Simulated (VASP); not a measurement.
Level of theory: PBEsol GGA, VASP's PBE PAW potentials (set 64) (plane waves; VASP 6.6.1).

The input files of a VASP run:

**KPOINTS**
```
Automatic mesh
0
Gamma
6 6 8
0 0 0
```

File POSCAR:
```
TiO2
1
    4.5947058823     0.0000000000     0.0000000000
    0.0000000000     4.5947058823     0.0000000000
    0.0000000000     0.0000000000     2.9437173158
Ti O
2 4
Direct
  0.0000000000   0.0000000000   0.0000000000
  0.5000000000   0.5000000000   0.5000000000
  0.3042739739   0.3042739739   0.0000000000
  0.8042739739   0.1957260261   0.5000000000
  0.1957260261   0.8042739739   0.5000000000
  0.6957260261   0.6957260261   0.0000000000
```

**INCAR**
```
PREC=Accurate
SYSTEM=TiO2
LASPH=T
ENCUT=620
ISIF=4   ! ions and shape, fixed volume
NSW=40
ISMEAR=0   ! Gaussian
LCHARG=F
IBRION=2   ! conjugate gradients
GGA=PS
LREAL=F
LMAXMIX=4   ! l cut-off of mixed one-centre charges
ALGO=Normal
SIGMA=0.05   ! width (eV)
EDIFF=1E-6   ! SCF stop (eV)
LWAVE=F
NELM=100   ! most electronic steps
EDIFFG=-0.005
```

POTCAR, in this order: Ti_sv O (PBE.64 set). Program: vasp_std.

The resulting files:

### OSZICAR
```
       N       E                     dE             d eps       ncg     rms          rms(c)
DAV:   1     0.730891783743E+03    0.73089E+03   -0.27744E+04  2800   0.229E+03
DAV:   2     0.596576646297E+02   -0.67123E+03   -0.65071E+03  2944   0.625E+02
DAV:   3    -0.666149821612E+02   -0.12627E+03   -0.12272E+03  4416   0.228E+02
DAV:   4    -0.723864682025E+02   -0.57715E+01   -0.57642E+01  3760   0.525E+01
DAV:   5    -0.726105422070E+02   -0.22407E+00   -0.22402E+00  3988   0.860E+00    0.325E+01
DAV:   6    -0.566313559791E+02    0.15979E+02   -0.11053E+02  3428   0.103E+02    0.121E+01
DAV:   7    -0.562487451278E+02    0.38261E+00   -0.15782E+01  3532   0.317E+01    0.807E+00
DAV:   8    -0.563317356362E+02   -0.82991E-01   -0.45250E+00  3476   0.200E+01    0.457E+00
DAV:   9    -0.561093298001E+02    0.22241E+00   -0.23334E+00  3568   0.137E+01    0.140E+00
DAV:  10    -0.561088314671E+02    0.49833E-03   -0.15631E-01  3524   0.311E+00    0.216E-01
DAV:  11    -0.561090643937E+02   -0.23293E-03   -0.98136E-03  3484   0.694E-01    0.881E-02
DAV:  12    -0.561091095210E+02   -0.45127E-04   -0.72357E-04  3700   0.199E-01    0.551E-02
DAV:  13    -0.561090809348E+02    0.28586E-04   -0.13245E-04  4032   0.765E-02    0.958E-03
DAV:  14    -0.561090813846E+02   -0.44979E-06   -0.68249E-06  3192   0.213E-02
   1 F= -.56109081E+02 E0= -.56109081E+02  d E =-.561091E+02
       N       E                     dE             d eps       ncg     rms          rms(c)
DAV:   1    -0.561091626761E+02   -0.81741E-04   -0.18670E-02  2928   0.109E+00    0.620E-02
DAV:   2    -0.561091480370E+02    0.14639E-04   -0.52718E-04  3368   0.195E-01    0.400E-02
DAV:   3    -0.561091212709E+02    0.26766E-04   -0.62660E-05  3448   0.724E-02    0.135E-02
DAV:   4    -0.561091189572E+02    0.23137E-05   -0.18788E-05  3608   0.375E-02    0.379E-03
DAV:   5    -0.561091188314E+02    0.12576E-06   -0.15341E-06  1952   0.127E-02
   2 F= -.56109119E+02 E0= -.56109119E+02  d E =-.374469E-04
```

**OUTCAR**
```
------------------------ aborting loop because EDIFF is reached ----------------------------------------
  FORCE on cell =-STRESS in cart. coord.  units (eV):
  Direction    XX          YY          ZZ          XY          YZ          ZX
  --------------------------------------------------------------------------------------
  Total       -0.1515951     -0.1515951     -0.1554610      0.0000000      0.0000000      0.0000000
  in kB       -3.9082668     -3.9082668     -4.0079340      0.0000000      0.0000000      0.0000000
  external PRESSURE =      -3.9414892 kB  Pullay stress =       0.0000000 kB
  volume of cell :       62.15
      direct lattice vectors                 reciprocal lattice vectors
     4.595553184  0.000000000  0.000000000     0.217601660 -0.000000000  0.000000000
     0.000000000  4.595553184  0.000000000    -0.000000000  0.217601660  0.000000000
     0.000000000  0.000000000  2.942631925     0.000000000  0.000000000  0.339831833
 POSITION                                       TOTAL-FORCE (eV/Angst)
 -----------------------------------------------------------------------------------
      4.59555      4.59555      0.00000        -0.000000      0.000000      0.000000
      2.29778      2.29778      1.47132        -0.000000      0.000000      0.000000
      1.39885      1.39885      0.00000        -0.000944     -0.000944      0.000000
      3.69662      0.89893      1.47132        -0.000944      0.000944     -0.000000
      0.89893      3.69662      1.47132         0.000944     -0.000944      0.000000
      3.19671      3.19671      0.00000         0.000944      0.000944     -0.000000
 -----------------------------------------------------------------------------------
    total drift:                                0.000000      0.000000     -0.000000
  FREE ENERGIE OF THE ION-ELECTRON SYSTEM (eV)
  ---------------------------------------------------
  free  energy   TOTEN  =       -56.1091188314 eV

  energy  without entropy=      -56.1091188314  energy(sigma->0) =      -56.10911883

 reached required accuracy - stopping structural energy minimisation
```
(Selected blocks of OUTCAR.)

File CONTCAR:
```
TiO2
   1.00000000000000
     4.5955531836867447    0.0000000000000000    0.0000000000000000
     0.0000000000000000    4.5955531836867447    0.0000000000000000
     0.0000000000000000    0.0000000000000000    2.9426319248885378
  Ti              O
     2     4
Direct
     1.0000000000000000    1.0000000000000000    0.0000000000000000
     0.5000000000000000    0.5000000000000000    0.5000000000000000
     0.3043916554477351    0.3043916554477351    0.0000000000000000
     0.8043916554477351    0.1956083445522649    0.5000000000000000
     0.1956083445522649    0.8043916554477351    0.5000000000000000
     0.6956083445522649    0.6956083445522649    0.0000000000000000
```

The compound is TiO2 in the rutile structure. This run relaxes it. Symmetry was kept, so distortions that lower it aren't found.
